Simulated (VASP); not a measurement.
Method: exact exchange on PBE orbitals, VASP's PBE PAW potentials (set 64) (plane waves; VASP 6.6.1).

The input files of a VASP run:

**INCAR**
```
AEXX  =  1.0
AGGAC  =  0.0
ALDAC  =  0.0
ALGO  =  Eigenval
EDIFF  =  1E-8
ENCUT  =  500
GGA  =  PE
ISMEAR  =  -1
ISYM  =  3
LASPH  =  .TRUE.
LCHARG  =  .FALSE.
LHFCALC  =  .TRUE.
LREAL  =  .FALSE.
LWAVE  =  .FALSE.
NELM  =  1
PREC  =  Normal
PRECFOCK  =  Normal
SIGMA  =  0.1
SYSTEM  =  Li
```

POSCAR:
```
Li
1
   -1.7903450000     1.7903450000     1.7903450000
    1.7903450000    -1.7903450000     1.7903450000
    1.7903450000     1.7903450000    -1.7903450000
Li
1
Direct
  0.0000000000   0.0000000000   0.0000000000
```

File KPOINTS:
```
Automatic mesh
0
Gamma
8 8 8
0 0 0
```

POTCAR, in this order: Li_sv_GW (PBE.64 set). Program: vasp_std. Read from the step before: WAVECAR.

Output

OSZICAR:
```
       N       E                     dE             d eps       ncg     rms          rms(c)
EIG:   1    -0.425414655853E+01   -0.42541E+01    0.00000E+00     0   0.000E+00
   1 F= -.42541466E+01 E0= -.42432241E+01  d E =-.218450E-01
```

**OUTCAR**
```
------------------------ aborting loop because EDIFF is reached ----------------------------------------
  volume of cell :       22.95
      direct lattice vectors                 reciprocal lattice vectors
    -1.790345000  1.790345000  1.790345000     0.000000000  0.279275782  0.279275782
     1.790345000 -1.790345000  1.790345000     0.279275782  0.000000000  0.279275782
     1.790345000  1.790345000 -1.790345000     0.279275782  0.279275782  0.000000000
 POSITION                                       TOTAL-FORCE (eV/Angst)
 -----------------------------------------------------------------------------------
      0.00000      0.00000      0.00000        -0.000000      0.000000      0.000000
 -----------------------------------------------------------------------------------
    total drift:                                0.000000      0.000000     -0.000000
  FREE ENERGIE OF THE ION-ELECTRON SYSTEM (eV)
  ---------------------------------------------------
  free  energy   TOTEN  =        -4.2541465585 eV

  energy  without entropy=       -4.2323015631  energy(sigma->0) =       -4.24322406

  exchange ACFDT corr.  =        -0.10045653  see jH, gK, PRB 81, 115126
```
(Selected blocks of OUTCAR.)

The energy is the Hartree–Fock expression on fixed PBE orbitals and holds no correlation energy.

The compound is Li in the bcc structure. This cell is one point of a volume scan, at 1.08 of the reference volume. The k-mesh is coarse (spacing up to 0.31 per Å, 2π included), so the numbers may not be converged in it.
